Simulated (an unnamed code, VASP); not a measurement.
# Cross-check of Te2Mo between VASP and the unnamed code, part 2 of 3

One calculation is typed for both programs; each brings its own data sets. How far apart do they land? The cell is taken from a series of runs on this material, whose earlier steps may have relaxed, scaled, displaced or heated it; both programs get it as it stands.

VASP 6.6.1 and the unnamed code.

So far: Starting point; VASP: zone-centre phonons, PBEsol, pair 1.

### Step 3. The unnamed code: zone-centre phonons, PBEsol, pair 1

Level of this step: the unnamed code beside VASP: Kohn-Sham DFT, plane waves, PBEsol (unnamed code).

The unnamed code runs on its PAW soft_1 files.

The same cell, functional and mesh now go to the unnamed code, which takes its cutoff from its data sets.

Input file input.yaml:

```yaml
crystal:
  lattice:
    - [3.3862468046, 0.0, 0.0]
    - [-1.6931234023, 3.0232739756, 0.0]
    - [0.0, 0.0, 31.0]
  atoms:
    - { symbol: Mo, position: [0.3349540071, 0.6699080143, 0.3225806452] }
    - { symbol: Te, position: [0.6658563298, 0.3317126596, 0.38141539] }
    - { symbol: Te, position: [0.6658563298, 0.3317126596, 0.2637459003] }
  periodic: [true, true, false]
kpoints:
  mp_grid: { grid: [9, 9, 1] }
hamiltonian:
  xc: pbesol
  pseudopotentials: { kind: paw, paw: { folder: soft_1 }, xc_functional: pbe }
scf:
  occupations: { method: fixed }
output:
  eigenvalues: true
phonons:
  method: dfpt
```

Launch:

```sh
dft run input.yaml --threads 4 --pin off --max-ram 16384MiB --backend cpu --events-out ev --progress --plain --runs-dir out
```

Numbers of over 12 decimals in the logs are rounded to 6 here.

Log:

```text
Warning: crystal.symmetry: narrowed to the stabiliser of the run's FFT grids — unitary ops 4 → 2. A phonons.method: dfpt run fills in the rows of the dynamical matrix that it does not solve by its symmetry operations, which is exact only for operations that map its FFT grids onto themselves: filled in by any other, the frequencies could depend on the order in which like atoms are typed, or, by more than the grids' own error, on where the crystal sits among the grids' points. Excluded: 2 operations. The run can therefore solve more perturbations, solve them on more k-points, or both, and cost more. [rest of the remark cut]
Engine: dft, aarch64-unknown-linux-gnu
Pseudopotentials: kind: paw
Pseudopotential: Mo, paw, valence charge 14, recommended cutoff 420 eV (normal), soft_1/Mo.paw
Pseudopotential: Te, paw, valence charge 16, recommended cutoff 420 eV (normal), soft_1/Te.paw
Functional definition: PBEsol
  exchange = pbesol_x
  correlation = pbesol_c
Crystal: 3 atoms, lattice volume = 317.364 Å³
Basis set: ecut = 420 eV, 6189 PW (Γ), exchange–correlation on 48×48×432 points (8 copies of the dense FFT grid, shifted against one another)
Bands: 28, of which v1, the nominal top of the filled ones, is band 23 counted from 1 (22 counted from 0)
Symmetry: 4 space group operations
k-points: 25 of 81 (irreducible under 2 space group operations, time reversal used)
Non-local potential: Mo, projectors of the file, l = 0: 3, l = 1: 2, l = 2: 2, l = 3: 1
Non-local potential: Te, projectors of the file, l = 0: 2, l = 1: 2, l = 2: 2, l = 3: 1
PAW form: soft (Blöchl's): semilocal exchange-correlation on the pseudo side does not see the compensation charge
PAW frozen core: Mo, regenerated for the run's functional, and the local potential with it (the file was generated under x = pbe(κ = 0.804, μ = 0.219515), c = pbe(β = 0.066725))
PAW frozen core: Te, regenerated for the run's functional, and the local potential with it (the file was generated under x = pbe(κ = 0.804, μ = 0.219515), c = pbe(β = 0.066725))
PAW one-centre angular grid: Mo, 590 points (default); XC on 64 Gauss nodes
PAW one-centre angular grid: Te, 590 points (default); XC on 64 Gauss nodes
Initial density: superposition of atomic densities (neutral atoms: chi_scale 0, normalization atom)
Initial wavefunctions: pseudopotential atomic-orbital guess
Functional: x = pbesol(κ = 0.804, μ = 0.123457), c = pbesol(β = 0.046)
SCF iter   1: F=—  HF=-18702.193721 eV  |F-HF|=—  |Δ(HF+E_count)|=         —  Δρ=2.36e-2  dr2=2.42e0  ethr=3.10e-3  ⟨swp⟩=7.4  Hψ=3546  notcnv=0  defer=68
preconditioner: auto → Resta (q_TF=auto, 1.977 Å⁻¹)  ε∞=2.3  [insulator: Δε(μ)=1.370 eV  Ē_g=7.902 eV  n_scr=18 (ndim 8)  ℏωp=8.8 eV  f_vac=0.742  ε∞_Penn≈2.3  vacuum switching on, ρ_ref=4.5e-3 e/Å³]
SCF iter   2: F=—  HF=-18701.625431 eV  |F-HF|=—  |Δ(HF+E_count)|=   5.68e-1  Δρ=1.10e-2  dr2=1.41e0  ethr=3.10e-3  ⟨swp⟩=4.0  Hψ=1600  notcnv=0  defer=70
SCF iter   3: F=—  HF=-18701.563267 eV  |F-HF|=—  |Δ(HF+E_count)|=   6.22e-2  Δρ=1.07e-2  dr2=9.15e-1  ethr=3.06e-3  ⟨swp⟩=3.8  Hψ=1061  notcnv=0  defer=72
SCF iter   4: F=—  HF=-18701.453562 eV  |F-HF|=—  |Δ(HF+E_count)|=   1.10e-1  Δρ=3.21e-3  dr2=3.35e-2  ethr=1.99e-3  ⟨swp⟩=2.3  Hψ=1045  notcnv=0  defer=67
SCF iter   5: F=—  HF=-18701.458232 eV  |F-HF|=—  |Δ(HF+E_count)|=   4.67e-3  Δρ=1.79e-3  dr2=1.72e-2  ethr=7.28e-5  ⟨swp⟩=4.1  Hψ=1590  notcnv=0  defer=75
SCF iter   6: F=—  HF=-18701.456051 eV  |F-HF|=—  |Δ(HF+E_count)|=   2.18e-3  Δρ=7.62e-4  dr2=2.95e-3  ethr=3.74e-5  ⟨swp⟩=3.0  Hψ=969  notcnv=0  defer=75
SCF iter   7: F=—  HF=-18701.455564 eV  |F-HF|=—  |Δ(HF+E_count)|=   4.86e-4  Δρ=2.82e-4  dr2=3.58e-4  ethr=6.41e-6  ⟨swp⟩=3.0  Hψ=999  notcnv=0  defer=75
SCF iter   8: F=—  HF=-18701.455496 eV  |F-HF|=—  |Δ(HF+E_count)|=   6.85e-5  Δρ=2.54e-5  dr2=2.19e-6  ethr=7.79e-7  ⟨swp⟩=3.1  Hψ=1139  notcnv=0  defer=75
SCF iter   9: F=—  HF=-18701.455584 eV  |F-HF|=—  |Δ(HF+E_count)|=   8.84e-5  Δρ=9.68e-6  dr2=1.79e-7  ethr=4.75e-9  ⟨swp⟩=4.1  Hψ=1680  notcnv=0  defer=72
SCF iter  10: F=—  HF=-18701.455584 eV  |F-HF|=—  |Δ(HF+E_count)|=   5.55e-8  Δρ=1.08e-5  dr2=5.94e-7  ethr=3.90e-10  ⟨swp⟩=3.7  Hψ=1575  notcnv=0  defer=72
SCF iter  11: F=—  HF=-18701.455584 eV  |F-HF|=—  |Δ(HF+E_count)|=   1.12e-7  Δρ=1.93e-6  dr2=2.00e-8  ethr=3.90e-10  ⟨swp⟩=3.0  Hψ=1438  notcnv=0  defer=72
SCF iter  12: F=—  HF=-18701.455584 eV  |F-HF|=—  |Δ(HF+E_count)|=   3.56e-9  Δρ=4.20e-7  dr2=8.66e-10  ethr=4.36e-11  ⟨swp⟩=3.8  Hψ=1536  notcnv=0  defer=72
SCF iter  13: F=-18701.455584 eV  HF=-18701.455584 eV  |F-HF|=4.37e-11  |Δ(HF+E_count)|=  1.89e-10  Δρ=1.36e-7  dr2=9.67e-11  ethr=1.00e-12  ⟨swp⟩=26.9  Hψ=8589  notcnv=0
SCF 1 converged in 13 iterations: F = -18701.455584 eV  dr2 = 9.67e-11
  greatest PAW one-centre occupation: 0.998 electrons in one spin orbital (limit 2), on the Mo atom at site 0 (counted from 0), in its partial waves of l = 0
DFPT response loops at Γ: preconditioner auto → none (the input reference at scf.mixing.eps_inf says where Resta's filter doesn't serve); β = 0.50; Broyden in place of MSR1
SCF converged after 13 iterations
Free energy (F): -18701.455584 eV
Harris-Foulkes:  -18701.455584 eV  (|F-HF|=4.37e-11)
Internal energy: -18701.455584 eV  (E = F + TS)
E sigma→0 (E₀):  -18701.455584 eV
Fermi energy:    -4.733193 eV
--- Per-component energies (eV) ---
  E_band       = -1360.707478
  E_kinetic    = 770.854419
  E_local      = -114226.358172  (includes V_loc(G=0)·N_el)
  E_nonlocal   = 289.512614
  E_hartree    = 56593.140241
  E_xc         = -419.198403
  E_vxc        = -424.294721  (∫ρ·V_xc dr)
  E_paw        = -12343.665740  (= ΣΔE_a)
  E_vpaw       = -956.703419  (= ΣTr[D̂ρ^β])
  E_aug_tail   = 0.000222  (compensation charges beyond the density's cutoff)
  E_ewald      = 50633.300314
  E_core_change = 0.958922  (= ΣΔE_core)
  E_smearing   = -0.000000  (= −TS)
  E_closure    = -0.000000  (closes the sum)
  Σ components = -18701.455584   (vs F -18701.455584, Δ=0.00e0)
--- Band table (eV; the first three rows and the last of 25) ---
  k-point 0: bands = [... 19 lower, -6.2603, -5.7017, -5.6054, -5.4955, -1.5368 (-1.5368°), -1.3127 (-1.3127°), -1.2985 (-1.2985°), -0.9656, ... 1 higher]
  k-point 1: bands = [... 19 lower, -6.1058, -5.7092, -5.6766, -5.6059, -2.3109, -2.1841, -1.3468 (-1.3468°), -1.1812, ... 1 higher]
  k-point 2: bands = [... 19 lower, -6.1758, -6.0649, -5.7763, -5.6853, -3.3501, -2.5715, -2.1010, -0.9818, ... 1 higher]
  k-point 24: bands = [... 19 lower, -7.8529, -7.1165, -6.1137, -5.3018, -3.5829, -2.8069, -2.7276, -1.1377, ... 1 higher]
  ° read free of the cell's end (the report's vacuum.weakly_bound_levels)
--- Phonons (Γ-DFPT): 9 representative perturbations + reference, on 25 of 81 k-points (Σ response iterations 37) ---
  ASR residual: 6.526e-4 → 0.000e0 eV/Å²; symmetrization residual: 4.800e-5 eV/Å²
  The last average, over the group as it would stand without the narrowing to the FFT grids, took up to 1.708e-5 eV/Å² of the zone centre's force constants
  ASR residual per site (eV/Å²): 6.53e-4 2.75e-5 3.34e-5
  Γ frequencies (cm⁻¹): 0.00 0.00 0.00 118.15 118.85 173.39 238.12 240.89 296.60
  non-analytic LO–TO correction: not included (Born effective charges unavailable; polar crystals: no LO–TO splitting at Γ)
```

Elapsed: 70 s, on 4 threads of Arm Neoverse V1, shared host; peak memory 1.2 GiB.

Reading the cycles: dr2 is the Hartree energy of the density residual (eV), the measure of convergence; HF is the Harris–Foulkes estimate of the energy, which meets the free energy F at convergence.

### Step 4. Side by side

Known differences besides the potentials themselves: fixed occupations in the unnamed code, narrow Gaussian smearing in VASP; the unnamed code cuts the interaction across the vacuum, VASP repeats the sheet without a dipole correction; the data sets hold 46 valence electrons in the unnamed code (on its PAW soft_1 files) and 26 in VASP; the cutoff is 420 eV in the unnamed code and 500 eV in VASP; the unnamed code makes its cores anew for this functional, VASP keeps those of its PBE data sets. Total energies have different zeros and are not compared.

The two programs side by side:

```
             quantity  unnamed  VASP  difference
optical mode 1 (cm⁻¹)   118.2  118.2     -0.07 %
optical mode 2 (cm⁻¹)   118.8  118.9     +0.00 %
optical mode 3 (cm⁻¹)   173.4  174.0     -0.36 %
optical mode 4 (cm⁻¹)   238.1  238.2     -0.02 %
optical mode 5 (cm⁻¹)   240.9  240.9     +0.00 %
optical mode 6 (cm⁻¹)   296.6  297.6     -0.32 %
```

Modes are paired by rising frequency, not by their patterns, so a pair may set unlike modes beside each other; they are those without the splitting of longitudinal modes. Where the cell holds vacuum, a pressure given here is an average over it and none of the material.

### Step 5. VASP: zone-centre phonons, PBEsol, pair 2

Second derivatives magnify differences that forces hide, and they need a tight electronic threshold.

Input file INCAR:

```
SYSTEM = Te2Mo
PREC = Accurate
ENCUT = 500
EDIFF = 1E-08
NELM = 120
ISMEAR = 0
SIGMA = 0.01
LREAL = .FALSE.
ALGO = Normal
GGA = PS
NBANDS = 19
LASPH = .TRUE.
LORBIT = 11
LWAVE = .FALSE.
LCHARG = .FALSE.
ISIF = 2
IBRION = 8
GGA_COMPAT = .FALSE.
EFERMI = MIDGAP
NELMDL = -8
KPAR = 2
```

Input file POSCAR:

```
Te2Mo
1.0
    3.4909760873      0.0000000000      0.0000000000
   -1.7454880436      2.9325757565      0.0000000000
    0.0000000000      0.0000000000     31.0000000000
Mo Te
1 2
Direct
    0.3315844431      0.6631688861      0.3225806452
    0.6675411118      0.3350822236      0.3814142644
    0.6675411118      0.3350822236      0.2637470260
```

Input file KPOINTS:

```
Automatic mesh
0
Gamma
9 9 1
0 0 0
```

PAW data sets: Mo_sv and Te (PBE family, release 64).

Launch:

```sh
mpirun -np 2 vasp_std
```

Log:

```text
[banner, memory and clock lines left out]
running    2 mpi-ranks, on    1 nodes
[...]
[... a notice as in an earlier step ...]

 LDA part: xc-table for (Slater+PW92), standard interpolation
 POSCAR, INCAR and KPOINTS ok, starting setup
[...]
entering main loop
       N       E                     dE             d eps       ncg     rms          rms(c)
DAV:   1     0.132379169195E+03    0.13238E+03   -0.12067E+04  1342   0.971E+02
DAV:   2    -0.990525534672E+01   -0.14228E+03   -0.13960E+03  1342   0.195E+02
DAV:   3    -0.201364609777E+02   -0.10231E+02   -0.10158E+02  1347   0.469E+01
DAV:   4    -0.203444223972E+02   -0.20796E+00   -0.20763E+00  1349   0.679E+00
[...]
DAV:  28    -0.195844582103E+02   -0.14757E-06    0.23783E-09   811   0.927E-05    0.114E-04
DAV:  29    -0.195844582864E+02   -0.76067E-07    0.19010E-09   770   0.158E-04    0.750E-05
DAV:  30    -0.195844582944E+02   -0.79890E-08    0.29182E-09   649   0.382E-05
   1 F= -.19584458E+02 E0= -.19584458E+02  d E =0.000000E+00
[...]
RMM:  11    -0.356936052043E-01    0.23161E-07   -0.41596E-09  1727   0.175E-05    0.674E-06
RMM:  12    -0.356935935686E-01    0.11636E-07    0.29905E-09  1632   0.105E-05    0.238E-06
RMM:  13    -0.356935908074E-01    0.27612E-08   -0.31439E-09  1616   0.531E-06    0.131E-06
 first order change of Fermi-energy  -0.74494E-01
 force on displaced ion       2 direction 2 :  -0.000  -7.038  -0.295
 Linear response progress:
  Degree of freedom:   6/  6
       N       E                     dE             d eps       ncg     rms          rms(c)
RMM:   1    -0.933755462848E-01   -0.93376E-01    0.22799E-02  2345   0.113E+00
RMM:   2    -0.887629572023E-01    0.46126E-02   -0.62143E-03  1648   0.350E-01    0.201E-01
RMM:   3    -0.886514304844E-01    0.11153E-03   -0.10861E-03  1513   0.176E-01    0.192E-01
RMM:   4    -0.885828228763E-01    0.68608E-04   -0.15497E-04  1486   0.741E-02    0.128E-01
[...]
RMM:  18    -0.886260548566E-01   -0.61522E-07   -0.40417E-08  1731   0.391E-05    0.260E-05
RMM:  19    -0.886260716447E-01   -0.16788E-07    0.25888E-08  1712   0.212E-05    0.293E-05
RMM:  20    -0.886260790550E-01   -0.74103E-08   -0.20835E-09  1728   0.225E-05    0.161E-05
 first order change of Fermi-energy   0.50933E+00
 force on displaced ion       2 direction 3 :  -0.000  -0.295 -12.791
 Linear response finished
```

Parts of OUTCAR (step 5):

```text
  Total        0.4662022      2.0061313      0.1018243      0.0000000      0.0000000      0.0000000
  in kB        2.3535699     10.1277305      0.5140489      0.0000000      0.0000000      0.0000000
  external PRESSURE =       4.3317831 kB  Pullay stress =       0.0000000 kB

 POSITION                                       TOTAL-FORCE (eV/Angst)
 -----------------------------------------------------------------------------------
      0.00000      1.94479     10.00000        -0.000000     -0.000668      0.000000
      1.74549      0.98265     11.82384         0.000000      0.000334      0.030310
      1.74549      0.98265      8.17616         0.000000      0.000334     -0.030310
 -----------------------------------------------------------------------------------
    total drift:                               -0.000000      0.000222      0.000001

[... 1 part as in an earlier step ...]

[... 1 further part left out ...]
```

### Step 6. The unnamed code: zone-centre phonons, PBEsol, pair 2

The same cell, functional and mesh now go to the unnamed code, which takes its cutoff from its data sets.

The cell is taken from a series of runs on this material, whose earlier steps may have relaxed, scaled, displaced or heated it; both programs get it as it stands.

input.yaml, the sections that differ from step 3:

```yaml
crystal:
  lattice:
    - [3.4909760873, 0.0, 0.0]
    - [-1.7454880436, 2.9325757565, 0.0]
    - [0.0, 0.0, 31.0]
  atoms:
    - { symbol: Mo, position: [0.3315844431, 0.6631688861, 0.3225806452] }
    - { symbol: Te, position: [0.6675411118, 0.3350822236, 0.3814142644] }
    - { symbol: Te, position: [0.6675411118, 0.3350822236, 0.263747026] }
  periodic: [true, true, false]
# kpoints, hamiltonian, scf, output, phonons: as in step 3
```

Launch:

```sh
dft run input.yaml --threads 4 --pin off --max-ram 16384MiB --backend cpu --events-out ev --progress --plain --runs-dir out
```

Log:

```text
[...]
Crystal: 3 atoms, lattice volume = 317.364 Å³
Basis set: ecut = 420 eV, 6195 PW (Γ), exchange–correlation on 48×48×432 points (8 copies of the dense FFT grid, shifted against one another)
Bands: 28, of which v1, the nominal top of the filled ones, is band 23 counted from 1 (22 counted from 0)
Symmetry: 4 space group operations
[...]
k-point 24: bands = [... 19 lower, -7.8372, -7.2789, -6.2021, -5.1407, -3.5388, -3.0334, -2.7151, -1.2224, ... 1 higher]
  ° read free of the cell's end (the report's vacuum.weakly_bound_levels)
[...]
ASR residual: 1.616e-4 → 0.000e0 eV/Å²; symmetrization residual: 3.933e-5 eV/Å²
[...]
ASR residual per site (eV/Å²): 1.62e-4 4.69e-5 3.95e-5
  Γ frequencies (cm⁻¹): 0.00 0.00 0.00 118.27 118.75 173.40 237.91 241.11 296.62
[...]
[key lines of the parts left out:]
SCF converged after 13 iterations
Free energy (F): -18701.456224 eV
Fermi energy:    -4.847232 eV
```

Run time: 69 s. Hardware: 4 threads of Arm Neoverse V1, shared host; peak memory 1.2 GiB.

### Step 7. Comparison

What differs besides the data sets and the points named for the pairs above, as far as they apply: the data sets hold 46 valence electrons in the unnamed code (on its PAW soft_1 files) and 26 in VASP. Total energies have different zeros and are not compared.

Both answers:

```
             quantity  unnamed  VASP  difference
optical mode 1 (cm⁻¹)   118.3  118.3     -0.06 %
optical mode 2 (cm⁻¹)   118.8  118.8     +0.00 %
optical mode 3 (cm⁻¹)   173.4  174.0     -0.35 %
optical mode 4 (cm⁻¹)   237.9  237.8     +0.03 %
optical mode 5 (cm⁻¹)   241.1  241.0     +0.03 %
optical mode 6 (cm⁻¹)   296.6  297.5     -0.31 %
```

Modes are paired by rising frequency, not by their patterns, so a pair may set unlike modes beside each other; they are those without the splitting of longitudinal modes. Where the cell holds vacuum, a pressure given here is an average over it and none of the material.

[end of part 2 of 3]

[Lines on the potential files, build, host, timing and source positions are cut from VASP's logs without a mark.]

[Logs are printed without paths, hosts, clocks, repeated set-up lines and the standing remarks that a program may print on its own settings, such as how far it seeks lower states.]

[Hosts, paths, dates, database ids (printed as entryN), source tags and the programs' standing remarks are cut or masked in the printed files.]

[VASP runs that did not converge can be left out without a line of their own.]
